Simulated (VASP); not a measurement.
Write the native input for VASP 6.6.1 that does the following.

* Task: single point
* Functional: PBE
* Potentials or basis: VASP PAW PBE potentials, release 64 (V_sv, Se)
* Cutoff: 520 eV
* k mesh: 6 × 6 × 6
* Occupations: gaussian, width 0.05 eV
* Spin: collinear spin, random start
* Starting moments: [1.4, 0.0] μB
* Hubbard terms: V d U = 4 eV
* Further INCAR settings: ALGO = Fast; EDIFF = 1e-06; NBANDS = 20

The structure of VSe lies in POSCAR:

```
VSe
1.0
    3.3195141700      0.0000000000      0.0000000000
    0.0000000000      3.3195141700      0.0000000000
    0.0000000000      0.0000000000      3.3195141700
V Se
1 1
Direct
    0.0000000000      0.0000000000      0.0000000000
    0.5000000000      0.5000000000      0.5000000000
```

The cell comes from a database or a generator and needn't be the stable form of this composition.

The input as run:

INCAR

```
ALGO = Fast ; EDIFF = 1E-6
ENCUT = 520 ; GGA = PE
ISIF = 2 ; ISMEAR = 0
ISPIN = 2 ; LASPH = True
LCHARG = False ; LDAU = True
LDAUJ = 0 0 ; LDAUL = 2 -1
LDAUPRINT = 1 ; LDAUTYPE = 2
LDAUU = 4 0 ; LMAXMIX = 4
LORBIT = 11 ; LREAL = False
LWAVE = False ; MAGMOM = 1.4 0
NBANDS = 20 ; NELM = 150
PREC = Accurate ; SIGMA = 0.05
```

KPOINTS

```
k-points
0
Gamma
  6 6 6
```

Potentials or basis: VASP PAW PBE potentials, release 64 (V_sv, Se).

Command:

```console
$ cat potpaw_PBE.64/V_sv/POTCAR potpaw_PBE.64/Se/POTCAR > POTCAR
$ mpirun -np 1 vasp_std > vasp.out
```

It gave:

```yaml
Pressure: 0.1 GPa
Band_gap_on_the_k_mesh: none (metal or under the smearing width)
Net_moment: 3.00 μB per cell
Site_moments: V +2.88; Se -0.34 μB
Valence_electrons_inside_the_program's_atomic_spheres: V 11.30; Se 3.83
```

Run time: 49 s on 1 thread of Intel(R) Xeon(R) Platinum 8259CL CPU @ 2.50GHz (Skylake/Cascade Lake), on a shared host, peak memory 0.18 GiB.
